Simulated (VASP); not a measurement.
# LuHg (Pm-3m) in VASP: further runs, part 2 of 2

VASP 6.6.1.

### Step 4. Single point, PBEsol (23.10 Å³/atom)

This run uses another cell than the first one, of 23.10 Å³/atom.

INCAR

```
SYSTEM = LuHg
ALGO = Normal
EDIFF = 1E-6
ENCUT = 520
GGA = PS
ISIF = 2
ISMEAR = 0
LASPH = .True.
LCHARG = .True.
LELF = .True.
LREAL = .False.
LVHAR = .True.
LWAVE = .False.
NBANDS = 26
NELM = 80
PREC = Accurate
SIGMA = 0.05
```

KPOINTS

```
k-points
0
Gamma
  8 8 8
  0 0 0
```

POSCAR

```
LuHg
1.0
    3.5882905736      0.0000000000      0.0000000000
    0.0000000000      3.5882905736      0.0000000000
    0.0000000000      0.0000000000      3.5882905736
Lu Hg
1 1
Direct
    0.0000000000      0.0000000000      0.0000000000
    0.5000000000      0.5000000000      0.5000000000
```

Potentials or basis: VASP PAW PBE potentials, release 64 (Lu, Hg).

Run with:

```console
$ cat potpaw_PBE.64/Lu/POTCAR potpaw_PBE.64/Hg/POTCAR > POTCAR
$ mpirun -np 1 vasp_std > vasp.out
```

OUTCAR:

```text
SYSTEM = LuHg
   EDIFF = 1E-6
   ENCUT = 520
   GGA = PS
   ISIF = 2
   ISMEAR = 0
   LASPH = .True.
   LREAL = .False.
   NELM = 80
   PREC = Accurate

 ion  position               nearest neighbor table
   1  0.000  0.000  0.000-   2 3.11   2 3.11   2 3.11   2 3.11   2 3.11   2 3.11   2 3.11   2 3.11

   2  0.500  0.500  0.500-   1 3.11   1 3.11   1 3.11   1 3.11   1 3.11   1 3.11   1 3.11   1 3.11

  LATTYP: Found a simple cubic cell.
 ALAT       =     3.5882905736

  Lattice vectors:

 A1 = (   3.5882905736,   0.0000000000,   0.0000000000)
 A2 = (   0.0000000000,   3.5882905736,   0.0000000000)
 A3 = (   0.0000000000,   0.0000000000,   3.5882905736)

Analysis of symmetry for initial positions (statically):
=====================================================================
 Subroutine PRICEL returns:
 Original cell was already a primitive cell.

 Routine SETGRP: Setting up the symmetry group for a
 simple cubic supercell.

 Subroutine GETGRP returns: Found 48 space group operations
 (whereof 48 operations were pure point group operations)
 out of a pool of 48 trial point group operations.

The static configuration has the point symmetry O_h .

Analysis of symmetry for dynamics (positions and initial velocities):
=====================================================================
 Subroutine PRICEL returns:
 Original cell was already a primitive cell.

 Routine SETGRP: Setting up the symmetry group for a
 simple cubic supercell.

 Subroutine GETGRP returns: Found 48 space group operations
 (whereof 48 operations were pure point group operations)
 out of a pool of 48 trial point group operations.

The dynamic configuration has the point symmetry O_h .

 Subroutine INISYM returns: Found 48 space group operations
 (whereof 48 operations are pure point group operations),
 and found     1 'primitive' translations

----------------------------------------------------------------------------------------

                                     Primitive cell
[... 109 lines left out ...]
   IMIX   =      4    mixing-type and parameters
     AMIX     =   0.40;   BMIX     =  1.00
     AMIX_MAG =   1.60;   BMIX_MAG =  1.00
  volume/ion in A,a.u.               =      23.10       155.89
  Fermi-wavevector in a.u.,A,eV,Ry     =   1.520271  2.872896 31.446128  2.311225
  Thomas-Fermi vector in A             =   2.629145
   LORBIT       =      0    0 simple, 1 ext, 2 COOP (PROOUT), +10 PAW based schemes
   GGA     = PS    functional components
   LHFCALC =     F    Hartree Fock is set to
   AEXX    =    0.0000 exact exchange contribution
   IVDW    =     0    specifies the selected vdW correction
   LEPSILON=     F    determine dielectric tensor
   LRPA    =     F    only Hartree local field effects (RPA)
 non-spin polarized calculation
 Gauss-broadening in eV      SIGMA  =   0.05
  energy-cutoff  :      520.00
  volume of cell :       46.20
 maximum number of plane-waves:      1260
 NGX is ok and might be reduce to    28
   NGX = 13   NGY = 13   NGZ = 13

 number of electron      37.0000010 magnetization

 Free energy of the ion-electron system (eV)
  ---------------------------------------------------
  ext. energy  EPLUGINS =         0.00000000
  ---------------------------------------------------
  free energy    TOTEN  =        -6.58710475 eV

  energy without entropy =       -6.58400860  energy(sigma->0) =       -6.58555667

 E-fermi :   3.5955     XC(G=0): -11.6081

 val. band max:        3.5727568178   @ k =   0.3750   0.2500   0.1250
 cond. band min:       3.6289688540   @ k =   0.3750   0.2500   0.0000
 fundamental gap:      0.0562120362
 Fermi energy:         3.5955032763

 k-point     1 :       0.0000    0.0000    0.0000
  band No.  band energies     occupation
      1     -53.2269      2.00000
      2     -23.8098      2.00000
      3     -23.8098      2.00000
      4     -23.8098      2.00000
      5      -5.3368      2.00000
      6      -4.4823      2.00000
[... 685 lines left out ...]
     25      10.0706      0.00000
     26      13.1108      0.00000

 [... further k-points ...]

------------------------ aborting loop because EDIFF is reached ----------------------------------------

  FORCE on cell =-STRESS in cart. coord.  units (eV):
  Direction    XX          YY          ZZ          XY          YZ          ZX
  --------------------------------------------------------------------------------------
  -------------------------------------------------------------------------------------
  Total        0.0690153      0.0690153      0.0690153      0.0000000     -0.0000000      0.0000000
  in kB        2.3932796      2.3932796      2.3932796      0.0000000     -0.0000000      0.0000000
  external PRESSURE =       2.3932796 kB  Pullay stress =       0.0000000 kB

 VOLUME and BASIS-vectors are now :
 -----------------------------------------------------------------------------
  energy-cutoff  :      520.00
  volume of cell :       46.20
      direct lattice vectors                 reciprocal lattice vectors
     3.588290574  0.000000000  0.000000000     0.278684231  0.000000000  0.000000000
     0.000000000  3.588290574  0.000000000     0.000000000  0.278684231  0.000000000
     0.000000000  0.000000000  3.588290574     0.000000000  0.000000000  0.278684231

 POSITION                                       TOTAL-FORCE (eV/Angst)
 -----------------------------------------------------------------------------------
      0.00000      0.00000      0.00000         0.000000      0.000000      0.000000
      1.79415      1.79415      1.79415         0.000000      0.000000      0.000000
 -----------------------------------------------------------------------------------
    total drift:                               -0.000000      0.000000      0.000000

  FREE ENERGIE OF THE ION-ELECTRON SYSTEM (eV)
  ---------------------------------------------------
  free  energy   TOTEN  =        -6.5871047524 eV

  energy  without entropy=       -6.5840085952  energy(sigma->0) =       -6.58555667
```

OSZICAR:

```text
N       E                     dE             d eps       ncg     rms          rms(c)
DAV:   1     0.215325131555E+03    0.21533E+03   -0.15864E+04  2466   0.465E+03
DAV:   2     0.101012728058E+02   -0.20522E+03   -0.19598E+03  1996   0.525E+02
DAV:   3    -0.646656604939E+01   -0.16568E+02   -0.16260E+02  2032   0.106E+02
DAV:   4    -0.701089421847E+01   -0.54433E+00   -0.54027E+00  2476   0.165E+01
DAV:   5    -0.702169497692E+01   -0.10801E-01   -0.10784E-01  2174   0.240E+00    0.588E+00
DAV:   6    -0.663208551910E+01    0.38961E+00   -0.10161E+00  2410   0.102E+01    0.369E+00
DAV:   7    -0.659874940504E+01    0.33336E-01   -0.94107E-02  2466   0.362E+00    0.183E+00
DAV:   8    -0.658701158056E+01    0.11738E-01   -0.20819E-02  2732   0.121E+00    0.160E-01
DAV:   9    -0.658704899832E+01   -0.37418E-04   -0.12241E-03  2618   0.618E-01    0.993E-02
DAV:  10    -0.658710238934E+01   -0.53391E-04   -0.12993E-04  2688   0.118E-01    0.215E-02
DAV:  11    -0.658710444531E+01   -0.20560E-05   -0.16322E-05  1948   0.291E-02    0.479E-03
DAV:  12    -0.658710475236E+01   -0.30705E-06   -0.74307E-07  1440   0.132E-02
   1 F= -.65871048E+01 E0= -.65855567E+01  d E =-.309616E-02
```

It took 63 s on 1 thread of Intel Xeon 8259CL, shared host; peak memory 0.19 GiB.

What came out:

```yaml
Free_energy: -6.5871 eV
Pressure: 0.2 GPa
Band_gap_on_the_k_mesh: zero (an odd number of electrons rules out a gap without spin polarisation)
```

Levels at points of the mesh, in eV from the Fermi level:
| k point | band 17 | band 18 | band 19 | band 20 | band 21 | band 22 |
| --- | --- | --- | --- | --- | --- | --- |
| (0.00, 0.00, 0.00) | -5.47 | 0.44 | 0.44 | 4.50 | 4.50 | 4.50 |
| (0.50, 0.00, 0.00) | -5.11 | -4.59 | 0.11 | 1.24 | 1.24 | 4.19 |
| (0.50, 0.50, 0.00) | -4.64 | -0.92 | -0.92 | 0.34 | 3.40 | 3.40 |
| (0.50, 0.50, 0.50) | -2.14 | -2.14 | -2.14 | -1.60 | 5.35 | 5.35 |

Caveat: the PAW data sets were made with another functional, which shifts forces and pressure a little; spin-orbit coupling is left out, which moves the levels of the heavy elements.

### Step 5. The runs side by side

```csv
cell,gap on the mesh (eV),pressure (GPa)
"a = 3.540 Å, 2 atoms",none,4.0
"a = 3.564 Å, 2 atoms",none,2.0
"a = 3.588 Å, 2 atoms",none,0.2
```

Alike in all rows: task single point; level PBEsol; potentials or basis VASP PAW PBE potentials, release 64 (Lu, Hg); no spin polarisation; k mesh 8 × 8 × 8; cutoff (eV) 520; smearing gaussian 0.05 eV.

Caveats: the PAW data sets were made with another functional, which shifts forces and pressure a little; spin-orbit coupling is left out, which moves the levels of the heavy elements; the cell stands under pressure (at least some runs).

Absolute energies hang on the potentials; compare differences alone.
